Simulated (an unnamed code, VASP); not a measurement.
## BiPb3N in two plane-wave programs

Wanted: the spread between two codes on one cell, functional and k mesh. The cell is generated by rule, not measured, and may not be a known phase. The two relaxations start from unlike cells of this crystal (the structure described is the unnamed code's start), so only their ends are compared.

Method: plane waves, with VASP 6.6.1 beside it; PBE, in the unnamed code.

The structure was built from a prototype and need not be the compound's stable phase.

### 1. Starting point

It takes space group P4mm (No. 99, tetragonal). The conventional cell has a = 5.991 Å, b = 5.991 Å, c = 5.991 Å, α = 90.00°, β = 90.00°, γ = 90.00°. Nearest to Pb lie 2 Bi at 3.00 Å. Pb has 2 Bi at 3.00 Å nearest. Bi has 6 Pb at 3.00 Å nearest. Nearest to N lie 4 Pb at 3.82 Å. Farther neighbours and most contacts between anions are not listed.

As a file:

```xyz
5
Lattice="5.9906 0.0000 0.0000 0.0000 5.9906 0.0000 0.0000 0.0000 5.9906" Properties=species:S:1:pos:R:3 pbc="T T T"
Pb    0.0000    3.0229    2.9953
Pb    2.9953    5.9834    2.9953
Pb    2.9953    3.0229    0.0000
Bi    2.9953    2.9881    2.9953
N     0.0000    5.3906    0.0000
```

### 2. VASP: relaxation of cell and atoms, PBE

The relaxed volume is the usual yardstick between codes: in a stiff, nearly cubic crystal its relative difference is about their pressure difference at one cell divided by the bulk modulus.

Lines of VASP's logs that name or quote its potential files are left out.

INCAR reads:

```
SYSTEM = BiPb3N
PREC = Accurate
ENCUT = 600
EDIFF = 1E-07
NELM = 120
ISMEAR = 1
SIGMA = 0.2
LREAL = .FALSE.
ALGO = Normal
GGA = PE
NBANDS = 38
LORBIT = 11
LWAVE = .FALSE.
LCHARG = .FALSE.
ISIF = 3
IBRION = 2
NSW = 80
EDIFFG = -0.005
LASPH = .TRUE.
GGA_COMPAT = .FALSE.
NELMIN = 4
KPAR = 2
```

POSCAR reads:

```
BiPb3N
1.0
    4.8448276828      0.0000000000      0.0000000000
    0.0000000000      7.5326095906      0.0000000000
    0.0000000000      0.0000000000      4.8448276828
Pb Bi N
3 1 1
Direct
    0.0000000835      0.6559688416      0.5000000835
    0.5000000835      0.9700944049      0.5000000835
    0.5000000835      0.6559688416      0.0000000835
    0.5000000835      0.3725971670      0.5000000835
    0.0000000835      0.7519959080      0.0000000835
```

KPOINTS reads:

```
Automatic mesh
0
Gamma
6 6 6
0 0 0
```

Potentials, in the order of the species: Pb_d, Bi_d and N (PBE family, release 64).

Started as:

```
mpirun -np 2 vasp_std
```

Numbers of over 12 decimals in the logs are rounded to 6 here.

Output:

```text
[banner, memory and clock lines left out]
running    2 mpi-ranks, on    1 nodes
 distrk:  each k-point on    1 cores,    2 groups
 distr:  one band on    1 cores,    1 groups

 POSCAR found type information on POSCAR PbBiN
 POSCAR found :  3 types and       5 ions
 LDA part: xc-table for (Slater+PW92), standard interpolation
 POSCAR, INCAR and KPOINTS ok, starting setup
 FFT: planning ... GRIDC
 FFT: planning ... GRID_SOFT
 FFT: planning ... GRID
 WAVECAR not read
 entering main loop
       N       E                     dE             d eps       ncg     rms          rms(c)
DAV:   1     0.782074257762E+03    0.78207E+03   -0.32684E+04  3040   0.200E+03
DAV:   2     0.782158052794E+02   -0.70386E+03   -0.68978E+03  3046   0.534E+02
DAV:   3    -0.157188199600E+02   -0.93935E+02   -0.90336E+02  3812   0.225E+02
DAV:   4    -0.227248174650E+02   -0.70060E+01   -0.68974E+01  3668   0.604E+01
DAV:   5    -0.229940513757E+02   -0.26923E+00   -0.26908E+00  4234   0.125E+01    0.110E+01
DAV:   6    -0.230678746440E+02   -0.73823E-01   -0.65565E+01  4962   0.385E+01    0.135E+01
DAV:   7    -0.190825412804E+02    0.39853E+01   -0.77448E+00  4126   0.116E+01    0.268E+00
DAV:   8    -0.192145342149E+02   -0.13199E+00   -0.16429E+00  3660   0.531E+00    0.177E+00
DAV:   9    -0.191714528842E+02    0.43081E-01   -0.35946E-01  4522   0.295E+00    0.210E+00
DAV:  10    -0.191203776477E+02    0.51075E-01   -0.10818E-01  4284   0.165E+00    0.105E+00
DAV:  11    -0.191276284933E+02   -0.72508E-02   -0.50824E-02  4036   0.911E-01    0.131E+00
DAV:  12    -0.191135623838E+02    0.14066E-01   -0.17194E-02  3714   0.551E-01    0.717E-01
DAV:  13    -0.191112679031E+02    0.22945E-02   -0.66216E-03  3932   0.326E-01    0.362E-01
DAV:  14    -0.191108684041E+02    0.39950E-03   -0.10789E-03  3742   0.188E-01    0.187E-01
DAV:  15    -0.191105343845E+02    0.33402E-03   -0.14277E-03  4398   0.116E-01    0.309E-02
DAV:  16    -0.191105567563E+02   -0.22372E-04   -0.13500E-04  3458   0.536E-02    0.172E-02
DAV:  17    -0.191105527913E+02    0.39649E-05   -0.45293E-05  4164   0.217E-02    0.938E-03
DAV:  18    -0.191105528255E+02   -0.34177E-07   -0.51758E-06  3426   0.993E-03    0.512E-03
DAV:  19    -0.191105530523E+02   -0.22678E-06   -0.92344E-07  2846   0.399E-03    0.189E-03
DAV:  20    -0.191105531232E+02   -0.70947E-07   -0.11021E-07  2096   0.177E-03
   1 F= -.19110553E+02 E0= -.19109994E+02  d E =-.191106E+02
[... from here on, the cycles between the ionic steps are left out ...]
   2 F= -.19110851E+02 E0= -.19110375E+02  d E =-.297556E-03
   3 F= -.19110909E+02 E0= -.19110517E+02  d E =-.355897E-03
   4 F= -.19111050E+02 E0= -.19110733E+02  d E =-.140962E-03
   5 F= -.19111055E+02 E0= -.19110753E+02  d E =-.145623E-03
   6 F= -.19111108E+02 E0= -.19110804E+02  d E =-.533035E-04
   7 F= -.19111136E+02 E0= -.19110830E+02  d E =-.810183E-04
   8 F= -.19111156E+02 E0= -.19110873E+02  d E =-.204676E-04
 trial-energy change:   -0.000020  1 .order   -0.000021   -0.000052    0.000010
 step:   1.3078(harm=  1.3167)  dis= 0.00114  next Energy=   -19.111157 (dE=-0.214E-04)
 bond charge predicted
       N       E                     dE             d eps       ncg     rms          rms(c)
DAV:   1    -0.191111761881E+02   -0.20042E-04   -0.15176E-03  4178   0.347E-01    0.248E-02
DAV:   2    -0.191111632353E+02    0.12953E-04   -0.96612E-05  4284   0.819E-02    0.172E-02
DAV:   3    -0.191111586692E+02    0.45661E-05   -0.53351E-05  4598   0.342E-02    0.121E-02
DAV:   4    -0.191111560339E+02    0.26352E-05   -0.13665E-05  3916   0.294E-02    0.138E-03
DAV:   5    -0.191111566768E+02   -0.64282E-06   -0.15384E-06  2814   0.584E-03    0.121E-03
DAV:   6    -0.191111568276E+02   -0.15084E-06   -0.76449E-08  1654   0.219E-03    0.627E-04
DAV:   7    -0.191111571293E+02   -0.30174E-06   -0.76596E-08  1622   0.197E-03    0.254E-04
DAV:   8    -0.191111571440E+02   -0.14685E-07   -0.20532E-08  1574   0.159E-03
   9 F= -.19111157E+02 E0= -.19110870E+02  d E =-.214819E-04
 curvature:  -1.07 expect dE=-0.978E-05 dE for cont linesearch -0.102E-09
 trial: gam= 0.29989 g(F)=  0.432E-06 g(S)=  0.871E-05 ort = 0.715E-07 (trialstep = 0.153E+01)
 search vector abs. value=  0.140E-04
 reached required accuracy - stopping structural energy minimisation
```

Hardware: 2 MPI ranks of Intel Xeon Platinum 8488C (Sapphire Rapids), shared host.

From OUTCAR (step 2):

```text
ion  position               nearest neighbor table
   1  0.000  0.656  0.500-   5 2.53   5 2.53   4 3.23   4 3.23   2 3.39   2 3.39   3 3.43   3 3.43
                             3 3.43   3 3.43
   2  0.500  0.970  0.500-   4 3.03   3 3.39   1 3.39   3 3.39   1 3.39
   3  0.500  0.656  0.000-   5 2.53   5 2.53   4 3.23   4 3.23   2 3.39   2 3.39   1 3.43   1 3.43
                             1 3.43   1 3.43
   4  0.500  0.373  0.500-   2 3.03   1 3.23   3 3.23   3 3.23   1 3.23
   5  0.000  0.752  0.000-   1 2.53   3 2.53   1 2.53   3 2.53

  LATTYP: Found a simple tetragonal cell.
 ALAT       =     4.8448276828
 C/A-ratio  =     1.5547734788

 Subroutine GETGRP returns: Found  8 space group operations
 (whereof  8 operations were pure point group operations)

The static configuration has the point symmetry C_4v.

 Found     40 irreducible k-points:

   k-points           NKPTS =     40   k-points in BZ     NKDIM =     40   number of bands    NBANDS=     38

   dimension x,y,z NGX =    40 NGY =   60 NGZ =   40
   dimension x,y,z NGXF=    80 NGYF=  120 NGZF=   80

   ENCUT  =  600.0 eV  44.10 Ry    6.64 a.u.   9.68 15.04  9.68*2*pi/ulx,y,z

   NELECT =      62.0000    total number of electrons

 k-points in reciprocal lattice and weights: Automatic mesh
   0.00000000  0.00000000  0.00000000       0.005
   0.16666667  0.00000000  0.00000000       0.019
   0.33333333  0.00000000  0.00000000       0.019
   0.50000000  0.00000000  0.00000000       0.009
   0.00000000  0.16666667  0.00000000       0.009
   0.16666667  0.16666667  0.00000000       0.037
   0.33333333  0.16666667  0.00000000       0.037
   0.50000000  0.16666667  0.00000000       0.019
   0.00000000  0.33333333  0.00000000       0.009
[...]
0.50000000  0.33333333  0.50000000       0.009
   0.50000000  0.50000000  0.50000000       0.005

 average (electrostatic) potential at core
       1 -93.2788       2 -93.9007       3 -93.2788       4-106.5963       5 -64.4678

 E-fermi :   3.9460

 k-point     1 :       0.0000    0.0000    0.0000
  band No.  band energies     occupation
    ...
     27       0.2920      2.00000
     28       2.5261      2.00000
     29       3.3149      2.00008
     30       3.3149      2.00008
     31       3.9503      0.96369
     32       4.9818     -0.00000
     33       5.4511     -0.00000
     34       5.4511     -0.00000
     35       5.8619     -0.00000
     36       6.7343     -0.00000
    ...

 k-point     2 :       0.1667    0.0000    0.0000
  band No.  band energies     occupation
    ...
     27       1.1532      2.00000
     28       2.3788      2.00000
     29       2.7996      2.00000
     30       3.2134      2.00000
     31       3.7823      1.98932
     32       4.9613     -0.00000
     33       5.0358     -0.00000
     34       5.4616     -0.00000
     35       6.4955     -0.00000
     36       6.7184     -0.00000
    ...

 k-point     3 :       0.3333    0.0000    0.0000
  band No.  band energies     occupation
    ...
     27       1.7526      2.00000
     28       2.1748      2.00000
     29       2.8376      2.00000
     30       2.9088      2.00000
     31       3.1113      2.00000
     32       4.6316     -0.00001
     33       5.3356     -0.00000
     34       5.4813     -0.00000
     35       6.7524     -0.00000
     36       7.0488     -0.00000
    ...

  Total       -0.0188953      0.0137359     -0.0188953      0.0000000      0.0000000      0.0000000
  in kB       -0.1709837      0.1242964     -0.1709837      0.0000000      0.0000000      0.0000000
  external PRESSURE =      -0.0725570 kB  Pullay stress =       0.0000000 kB

  energy-cutoff  :      600.00
  volume of cell :      177.06
      direct lattice vectors                 reciprocal lattice vectors
     4.835477961  0.000000000  0.000000000     0.206804789  0.000000000  0.000000000
    -0.000000000  7.572358098  0.000000000     0.000000000  0.132059259 -0.000000000
    -0.000000000  0.000000000  4.835477961     0.000000000 -0.000000000  0.206804789

 POSITION                                       TOTAL-FORCE (eV/Angst)
 -----------------------------------------------------------------------------------
      0.00000      4.96511      2.41774        -0.000000     -0.001043      0.000000
      2.41774      7.35098      2.41774        -0.000000     -0.001158      0.000000
      2.41774      4.96511      0.00000        -0.000000     -0.001043      0.000000
      2.41774      2.81896      2.41774        -0.000000      0.001319      0.000000
      0.00000      5.69602      0.00000         0.000000      0.001924      0.000000
 -----------------------------------------------------------------------------------
    total drift:                               -0.001603      0.000549     -0.001605

  FREE ENERGIE OF THE ION-ELECTRON SYSTEM (eV)
  ---------------------------------------------------
  free  energy   TOTEN  =       -19.1111571440 eV

  energy  without entropy=      -19.1102964040  energy(sigma->0) =      -19.11087023

 reached required accuracy - stopping structural energy minimisation

 total charge
# of ion       s       p       d       tot
------------------------------------------
    1        1.375   0.716   9.841  11.932
    2        1.411   0.678   9.806  11.895
    3        1.375   0.716   9.841  11.932
    4        1.513   1.418   9.898  12.828
    5        1.330   2.107   0.000   3.437
--------------------------------------------------
tot          7.004   5.635  39.385  52.025

[... 3 further parts left out ...]
```

CONTCAR:

```
BiPb3N
   1.00000000000000
     4.8354779608844245    0.0000000000000000    0.0000000000000000
    -0.0000000000000000    7.5723580978904845    0.0000000000000000
    -0.0000000000000000    0.0000000000000000    4.8354779608844245
  Pb              Bi              N
     3     1     1
Direct
     0.0000000834999980    0.6556892364312928    0.5000000834999980
     0.5000000834999980    0.9707649961677790    0.5000000834999980
     0.5000000834999980    0.6556892364312928    0.0000000834999980
     0.5000000834999980    0.3722696307133641    0.5000000834999980
     0.0000000834999980    0.7522120633562739    0.0000000834999980
```

[end of part 1 of 2]

[Lines on the potential files, build, host, timing and source positions are cut from VASP's logs without a mark.]

[Logs are printed without paths, hosts, clocks, repeated set-up lines and the standing remarks that a program may print on its own settings, such as how far it seeks lower states.]

[Hosts, paths, dates, database ids (printed as entryN), source tags and the programs' standing remarks are cut or masked in the printed files.]

[VASP runs that did not converge can be left out without a line of their own.]
